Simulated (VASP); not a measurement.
These are r2SCAN+rVV10, VASP's PBE PAW potentials (set 64) (plane waves; VASP) values and carry that method's errors.

Input for VASP

KPOINTS:
```
Automatic
0
gamma
6 6 6
0 0 0
```

POSCAR:
```
Mg2Si
1
    0.0000000000     3.2225953932     3.2225953932
    3.2225953932     0.0000000000     3.2225953932
    3.2225953932     3.2225953932     0.0000000000
Mg Si
2 1
Direct
  0.2500000000   0.2500000000   0.2500000000
  0.7500000000   0.7500000000   0.7500000000
  0.0000000000   0.0000000000   0.0000000000
```

**INCAR**
```
SYSTEM = Mg2Si
PREC = Accurate
ENCUT = 520
EDIFF = 1E-7
NELM = 100
ALGO = Normal
LREAL = .FALSE.
LASPH = .TRUE.
ISMEAR = 0
SIGMA = 0.05
METAGGA = R2SCAN
LUSE_VDW = .TRUE.
BPARAM = 11.95
CPARAM = 0.0093
LMIXTAU = .TRUE.
LWAVE = .FALSE.
LCHARG = .FALSE.
ISIF = 2
```

POTCAR, in this order: Mg Si (PBE.64 set). Program: vasp_std.

Output of the run:

**OUTCAR**
```
 ion  position               nearest neighbor table
   1  0.250  0.250  0.250-   3 2.79   3 2.79   3 2.79   3 2.79   2 3.22   2 3.22   2 3.22   2 3.22
                             2 3.22   2 3.22
   2  0.750  0.750  0.750-   3 2.79   3 2.79   3 2.79   3 2.79   1 3.22   1 3.22   1 3.22   1 3.22
                             1 3.22   1 3.22
   3  0.000  0.000  0.000-   2 2.79   2 2.79   2 2.79   1 2.79   2 2.79   1 2.79   1 2.79   1 2.79
  LATTYP: Found a face centered cubic cell.
 ALAT       =     6.4451907864
 Subroutine PRICEL returns:
 Original cell was already a primitive cell.
 Subroutine GETGRP returns: Found 48 space group operations
The static configuration has the point symmetry O_h .
The dynamic configuration has the point symmetry O_h .
 Subroutine INISYM returns: Found 48 space group operations
 Subroutine IBZKPT returns following result:
 Found     16 irreducible k-points:

 Following reciprocal coordinates:
            Coordinates               Weight
  0.000000  0.000000  0.000000      1.000000
  0.166667  0.000000  0.000000      8.000000
  0.333333  0.000000  0.000000      8.000000
  0.500000  0.000000  0.000000      4.000000
  0.166667  0.166667  0.000000      6.000000
  0.333333  0.166667  0.000000     24.000000
...
```

**OSZICAR**
```
       N       E                     dE             d eps       ncg     rms          rms(c)
DAV:   1    -0.279275377079E+01   -0.27928E+01   -0.30055E+03   256   0.757E+02
DAV:   2    -0.180407977672E+02   -0.15248E+02   -0.14830E+02   376   0.685E+01
DAV:   3    -0.183964113863E+02   -0.35561E+00   -0.35561E+00   312   0.113E+01
DAV:   4    -0.183994339994E+02   -0.30226E-02   -0.30226E-02   416   0.114E+00
DAV:   5    -0.183994383701E+02   -0.43707E-05   -0.43708E-05   320   0.397E-02    0.408E+00
DAV:   6    -0.173623191469E+02    0.10371E+01   -0.11462E+00   320   0.564E+00    0.274E+00
DAV:   7    -0.172768887601E+02    0.85430E-01   -0.60351E-01   304   0.352E+00    0.127E+00
DAV:   8    -0.172795888550E+02   -0.27001E-02   -0.21550E-01   256   0.294E+00    0.550E-01
DAV:   9    -0.173034003223E+02   -0.23811E-01   -0.49337E-02   272   0.160E+00    0.151E-01
DAV:  10    -0.173056024813E+02   -0.22022E-02   -0.48040E-03   264   0.583E-01    0.548E-02
DAV:  11    -0.173048160944E+02    0.78639E-03   -0.25203E-04   336   0.182E-01    0.390E-02
DAV:  12    -0.173059830150E+02   -0.11669E-02   -0.75933E-04   256   0.264E-01    0.928E-03
DAV:  13    -0.173059995719E+02   -0.16557E-04   -0.88670E-05   312   0.715E-02    0.680E-03
DAV:  14    -0.173060021208E+02   -0.25489E-05   -0.65695E-06   288   0.290E-02    0.377E-03
DAV:  15    -0.173060007384E+02    0.13824E-05   -0.65840E-06   288   0.330E-02    0.296E-03
DAV:  16    -0.173060019079E+02   -0.11695E-05   -0.40499E-07   376   0.766E-03    0.242E-03
DAV:  17    -0.173060032849E+02   -0.13770E-05   -0.13728E-06   272   0.110E-02    0.825E-04
DAV:  18    -0.173060035566E+02   -0.27172E-06   -0.47362E-07   272   0.620E-03    0.454E-04
DAV:  19    -0.173060034354E+02    0.12125E-06   -0.30265E-08   152   0.157E-03    0.309E-04
DAV:  20    -0.173060034557E+02   -0.20297E-07   -0.13433E-09   152   0.435E-04
   1 F= -.17306003E+02 E0= -.17306003E+02  d E =-.479017E-12
```

File OUTCAR:
```
------------------------ aborting loop because EDIFF is reached ----------------------------------------
  FORCE on cell =-STRESS in cart. coord.  units (eV):
  Direction    XX          YY          ZZ          XY          YZ          ZX
  --------------------------------------------------------------------------------------
  Total       -1.3271460     -1.3271460     -1.3271460      0.0000000      0.0000000      0.0000000
  in kB      -31.7674196    -31.7674196    -31.7674196      0.0000000      0.0000000      0.0000000
  external PRESSURE =     -31.7674196 kB  Pullay stress =       0.0000000 kB
  volume of cell :       66.93
      direct lattice vectors                 reciprocal lattice vectors
     0.000000000  3.222595393  3.222595393    -0.155154445  0.155154445  0.155154445
     3.222595393  0.000000000  3.222595393     0.155154445 -0.155154445  0.155154445
     3.222595393  3.222595393  0.000000000     0.155154445  0.155154445 -0.155154445
 POSITION                                       TOTAL-FORCE (eV/Angst)
 -----------------------------------------------------------------------------------
      1.61130      1.61130      1.61130        -0.000000     -0.000000     -0.000000
      4.83389      4.83389      4.83389         0.000000      0.000000      0.000000
      0.00000      0.00000      0.00000         0.000000     -0.000000      0.000000
 -----------------------------------------------------------------------------------
    total drift:                               -0.000000     -0.000000     -0.000000
  FREE ENERGIE OF THE ION-ELECTRON SYSTEM (eV)
  ---------------------------------------------------
  free  energy   TOTEN  =       -17.3060034557 eV

  energy  without entropy=      -17.3060034557  energy(sigma->0) =      -17.30600346
```
(Selected blocks of OUTCAR.)

The compound is Mg2Si in the antifluorite structure. This cell is one point of a volume scan, at 1.06 of the reference volume.
